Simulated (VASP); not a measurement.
Computed with PBE GGA, VASP's PBE PAW potentials (set 64) (plane waves; VASP).

Input for VASP

### KPOINTS
```
Automatic mesh
0
Gamma
11 11 11
0 0 0
```

File POSCAR:
```
NiSi2
1
    0.0000000000     2.7050000000     2.7050000000
    2.7050000000     0.0000000000     2.7050000000
    2.7050000000     2.7050000000     0.0000000000
Si Ni
2 1
Direct
  0.2592130000   0.2366990000   0.2319600000
  0.7439520000   0.7722070000   0.7426060000
 -0.0031660000  -0.0089060000   0.0254340000
```

**INCAR**
```
! general
SYSTEM  = NiSi2
PREC    = Accurate
ENCUT   = 300   ! plane-wave cut-off (eV)
LREAL   = .FALSE.   ! projection in real space or not
LASPH   = .TRUE.

! electronic loop
EDIFF   = 1E-6   ! SCF stop (eV)
NELM    = 100   ! most electronic steps
ALGO    = Normal
LMAXMIX = 4

! smearing
ISMEAR  = -1
SIGMA   = 0.136   ! width (eV)

! functional
GGA     = PE

! ions
ISIF    = 2

! output
LWAVE   = .FALSE.
LCHARG  = .FALSE.
```

POTCAR, in this order: Si Ni (PBE.64 set). Program: vasp_std.

The resulting files:

### OSZICAR
```
       N       E                     dE             d eps       ncg     rms          rms(c)
DAV:   1     0.506742023727E+02    0.50674E+02   -0.56191E+03 17604   0.901E+02
DAV:   2    -0.165702797739E+02   -0.67244E+02   -0.63387E+02 18136   0.203E+02
DAV:   3    -0.192037729836E+02   -0.26335E+01   -0.25692E+01 22313   0.442E+01
DAV:   4    -0.192479826734E+02   -0.44210E-01   -0.44149E-01 20242   0.586E+00
DAV:   5    -0.192490397586E+02   -0.10571E-02   -0.10569E-02 22558   0.896E-01    0.163E+01
DAV:   6    -0.236616930661E+02   -0.44127E+01   -0.52289E+01 18571   0.170E+02    0.240E+01
DAV:   7    -0.173537056128E+02    0.63080E+01   -0.15343E+01 20696   0.107E+02    0.396E+00
DAV:   8    -0.173139278985E+02    0.39778E-01   -0.21853E+00 25209   0.238E+01    0.279E+00
DAV:   9    -0.172618402183E+02    0.52088E-01   -0.30173E-01 20890   0.112E+01    0.605E-01
DAV:  10    -0.172602510160E+02    0.15892E-02   -0.11416E-02 22605   0.214E+00    0.254E-01
DAV:  11    -0.172603549329E+02   -0.10392E-03   -0.10095E-03 20322   0.252E-01    0.411E-02
DAV:  12    -0.172603859350E+02   -0.31002E-04   -0.51566E-05 23276   0.125E-01    0.219E-02
DAV:  13    -0.172603883522E+02   -0.24171E-05   -0.22816E-05 20443   0.899E-02    0.791E-03
DAV:  14    -0.172603884902E+02   -0.13801E-06   -0.14104E-06 16392   0.131E-02
   1 F= -.17260388E+02 E0= -.17232634E+02  d E =-.555082E-01
```

OUTCAR:
```
------------------------ aborting loop because EDIFF is reached ----------------------------------------
  FORCE on cell =-STRESS in cart. coord.  units (eV):
  Direction    XX          YY          ZZ          XY          YZ          ZX
  --------------------------------------------------------------------------------------
  Total        1.1816173      0.9417475      1.0661160      0.6613922      0.7630545     -0.1532441
  in kB       47.8250703     38.1165202     43.1502417     26.7693503     30.8840552     -6.2024405
  external PRESSURE =      43.0306107 kB  Pullay stress =       0.0000000 kB
  volume of cell :       39.59
      direct lattice vectors                 reciprocal lattice vectors
     0.000000000  2.705000000  2.705000000    -0.184842884  0.184842884  0.184842884
     2.705000000  0.000000000  2.705000000     0.184842884 -0.184842884  0.184842884
     2.705000000  2.705000000  0.000000000     0.184842884  0.184842884 -0.184842884
 POSITION                                       TOTAL-FORCE (eV/Angst)
 -----------------------------------------------------------------------------------
      1.26772      1.32862      1.34144         1.003141      0.343653      0.244903
      4.09757      4.02114      4.10121        -0.221870      0.547788     -0.558912
      2.74971      2.76523      5.37735        -0.781271     -0.891442      0.314009
 -----------------------------------------------------------------------------------
    total drift:                                0.000199     -0.000075      0.000052
  FREE ENERGIE OF THE ION-ELECTRON SYSTEM (eV)
  ---------------------------------------------------
  free  energy   TOTEN  =       -17.2603884902 eV

  energy  without entropy=      -17.2048802612  energy(sigma->0) =      -17.23263438
```
(Selected blocks of OUTCAR.)

### OUTCAR
```
 val. band max:       10.3748556328   @ k =  -0.4545   0.3636   0.0000

 cond. band min:      10.3874262596   @ k =   0.1818   0.0000   0.2727


 Fermi energy:        10.3812410885

 k-point     1 :       0.0000    0.0000    0.0000
  band No.  band energies     occupation
      1      -3.4288      2.00000
      2       5.1389      2.00000
      3       5.1710      2.00000
      4       5.3138      2.00000
      5       6.8917      2.00000
      6       6.9125      2.00000
      7      10.0760      1.80829
      8      11.9398      0.00002
      9      12.0059      0.00001
     10      12.0918      0.00001
     11      12.4197      0.00000
     12      12.8280      0.00000
     13      13.0710      0.00000

 k-point     2 :       0.0909    0.0000    0.0000
  band No.  band energies     occupation
      1      -3.3060      2.00000
      2       4.9185      2.00000
      3       5.1976      2.00000
      4       5.3450      2.00000
      5       6.8675      2.00000
      6       6.8849      2.00000
      7       9.8834      1.94984
      8      10.8624      0.05652
      9      11.4588      0.00072
     10      11.6975      0.00013
     11      13.2046      0.00000
     12      13.5299      0.00000
     13      13.9342      0.00000

 k-point     3 :       0.0000    0.0909    0.0000
  band No.  band energies     occupation
      1      -3.3086      2.00000
      2       5.0276      2.00000
      3       5.1831      2.00000
      4       5.2162      2.00000
      5       6.8742      2.00000
      6       6.8974      2.00000
      7       9.9166      1.93645
      8      11.0510      0.01442
      9      11.4661      0.00069
     10      11.6896      0.00013
     11      12.9649      0.00000
     12      13.1770      0.00000
     13      14.1454      0.00000

 k-point     4 :       0.0000    0.0000    0.0909
  band No.  band energies     occupation
      1      -3.3071      2.00000
      2       4.9411      2.00000
      3       5.1919      2.00000
...
```

At this cut-off the stress carries a Pulay error, which pulls relaxed volumes low.

The structure is a typed NiSi2 crystal (Fm-3m). The cell was not relaxed at this level, atoms are displaced from their ideal sites. The run is not spin-polarised, so no magnetic state was tried.
